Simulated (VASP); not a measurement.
# ThSb (Fm-3m) in VASP: further runs, part 2 of 2

VASP 6.6.1. The steps go on from the part before.

### 3 Single point, LDA

Input file INCAR:

```
SYSTEM = ThSb
ALGO = Normal ; EDIFF = 1E-6
ENCUT = 520 ; ISIF = 2
ISMEAR = 0 ; LASPH = .True.
LCHARG = .False. ; LREAL = .False.
LWAVE = .False. ; NBANDS = 16
NELM = 60 ; PREC = Accurate
SIGMA = 0.05
```

Input file KPOINTS:

```
k-points
0
Gamma
  4 4 4
  0 0 0
```

Input file POSCAR:

```
ThSb
1.0
    0.0000000000      3.1589983740      3.1589983740
    3.1589983740      0.0000000000      3.1589983740
    3.1589983740      3.1589983740      0.0000000000
Th Sb
1 1
Direct
    0.5000000000      0.5000000000      0.5000000000
    0.0000000000      0.0000000000      0.0000000000
```

Potentials or basis: VASP PAW LDA potentials, release 64 (Th, Sb).

Started as:

```console
$ cat potpaw_LDA.64/Th/POTCAR potpaw_LDA.64/Sb/POTCAR > POTCAR
$ mpirun -np 1 vasp_std > vasp.out
```

OUTCAR:

```text
SYSTEM = ThSb
   EDIFF = 1E-6
   ENCUT = 520
   ISIF = 2
   ISMEAR = 0
   LASPH = .True.
   LREAL = .False.
   NELM = 60
   PREC = Accurate

 ion  position               nearest neighbor table
   1  0.500  0.500  0.500-   2 3.16   2 3.16   2 3.16   2 3.16   2 3.16   2 3.16
   2  0.000  0.000  0.000-   1 3.16   1 3.16   1 3.16   1 3.16   1 3.16   1 3.16

  LATTYP: Found a face centered cubic cell.
 ALAT       =     6.3179967480

  Lattice vectors:

 A1 = (   0.0000000000,   3.1589983740,   3.1589983740)
 A2 = (   3.1589983740,   0.0000000000,   3.1589983740)
 A3 = (   3.1589983740,   3.1589983740,   0.0000000000)

Analysis of symmetry for initial positions (statically):
=====================================================================
 Subroutine PRICEL returns:
 Original cell was already a primitive cell.

 Routine SETGRP: Setting up the symmetry group for a
 face centered cubic supercell.

 Subroutine GETGRP returns: Found 48 space group operations
 (whereof 48 operations were pure point group operations)
 out of a pool of 48 trial point group operations.

The static configuration has the point symmetry O_h .
[... 143 lines left out ...]

  energy without entropy =      -14.84889501  energy(sigma->0) =      -14.85007599

 E-fermi :   7.1602     XC(G=0): -10.3367

 val. band max:        7.0989502618   @ k =   0.5000   0.2500   0.0000
 cond. band min:       7.3994435013   @ k =   0.0000   0.0000   0.0000
 fundamental gap:      0.3004932394
 Fermi energy:         7.1601738437

 k-point     1 :       0.0000    0.0000    0.0000
  band No.  band energies     occupation
      1     -32.6621      2.00000
      2     -10.5293      2.00000
      3     -10.5293      2.00000
      4     -10.5293      2.00000
      5      -3.0281      2.00000
      6       6.2459      2.00000
[... 129 lines left out ...]
      3     -10.7843      2.00000
      4     -10.6971      2.00000
      5      -1.8359      2.00000
      6       4.1426      2.00000
[... 8 lines left out ...]
     15       9.2171      0.00000
     16      10.2082      0.00000

------------------------ aborting loop because EDIFF is reached ----------------------------------------

  FORCE on cell =-STRESS in cart. coord.  units (eV):
  Direction    XX          YY          ZZ          XY          YZ          ZX
  --------------------------------------------------------------------------------------
  -------------------------------------------------------------------------------------
  Total       -0.9037652     -0.9037652     -0.9037652     -0.0000000      0.0000000      0.0000000
  in kB      -22.9661405    -22.9661405    -22.9661405     -0.0000000      0.0000000      0.0000000
  external PRESSURE =     -22.9661405 kB  Pullay stress =       0.0000000 kB

 VOLUME and BASIS-vectors are now :
 -----------------------------------------------------------------------------
  energy-cutoff  :      520.00
  volume of cell :       63.05
      direct lattice vectors                 reciprocal lattice vectors
     0.000000000  3.158998374  3.158998374    -0.158278018  0.158278018  0.158278018
     3.158998374  0.000000000  3.158998374     0.158278018 -0.158278018  0.158278018
     3.158998374  3.158998374  0.000000000     0.158278018  0.158278018 -0.158278018

 POSITION                                       TOTAL-FORCE (eV/Angst)
 -----------------------------------------------------------------------------------
      3.15900      3.15900      3.15900         0.000000      0.000000     -0.000000
      0.00000      0.00000      0.00000        -0.000000     -0.000000      0.000000
 -----------------------------------------------------------------------------------
    total drift:                                0.000000      0.000000      0.000000

  FREE ENERGIE OF THE ION-ELECTRON SYSTEM (eV)
  ---------------------------------------------------
  free  energy   TOTEN  =       -14.8512569805 eV

  energy  without entropy=      -14.8488950058  energy(sigma->0) =      -14.85007599
```

OSZICAR:

```text
N       E                     dE             d eps       ncg     rms          rms(c)
DAV:   1     0.126951125108E+03    0.12695E+03   -0.62539E+03   256   0.878E+02
DAV:   2     0.370883293949E+00   -0.12658E+03   -0.12145E+03   296   0.198E+02
DAV:   3    -0.149020130299E+02   -0.15273E+02   -0.13805E+02   368   0.730E+01
DAV:   4    -0.160349762955E+02   -0.11330E+01   -0.11320E+01   424   0.157E+01
DAV:   5    -0.160429502444E+02   -0.79739E-02   -0.79736E-02   344   0.142E+00    0.277E+01
DAV:   6    -0.149373339808E+02    0.11056E+01   -0.32495E+00   360   0.819E+00    0.206E+01
DAV:   7    -0.149138825182E+02    0.23451E-01   -0.20662E+00   416   0.672E+00    0.716E+00
DAV:   8    -0.148937868186E+02    0.20096E-01   -0.13287E+00   360   0.545E+00    0.122E+00
DAV:   9    -0.148517370422E+02    0.42050E-01   -0.33257E-01   360   0.271E+00    0.285E-01
DAV:  10    -0.148512468703E+02    0.49017E-03   -0.89251E-03   328   0.600E-01    0.375E-01
DAV:  11    -0.148512583305E+02   -0.11460E-04   -0.44648E-04   416   0.117E-01    0.213E-02
DAV:  12    -0.148512571416E+02    0.11890E-05   -0.95353E-06   344   0.195E-02    0.714E-02
DAV:  13    -0.148512569805E+02    0.16102E-06   -0.12919E-06   312   0.681E-03
   1 F= -.14851257E+02 E0= -.14850076E+02  d E =-.236197E-02
```

stdout:

```text
POSCAR found type information on POSCAR ThSb
 POSCAR found :  2 types and       2 ions
 scaLAPACK will be used
 LDA part: xc-table for (Slater(with rela. corr.)+CA(PZ))
 , standard interpolation
 POSCAR, INCAR and KPOINTS ok, starting setup
 FFT: planning ... GRIDC
 FFT: planning ... GRID_SOFT
 FFT: planning ... GRID
 WAVECAR not read
 entering main loop
```

Run time: 20 s. Hardware: 1 thread of Intel Xeon Platinum 8375C at 2.90GHz (Ice Lake), shared host; peak memory 0.18 GiB.

Results:

- Free energy: -14.8513 eV
- Pressure: -2.3 GPa
- Band gap on the k mesh: none (metal or under the smearing width)

Caveat: the k mesh is coarse (spacing up to 0.43 Å⁻¹), so the values aren't converged; spin-orbit coupling is left out, which moves the levels of the heavy elements.
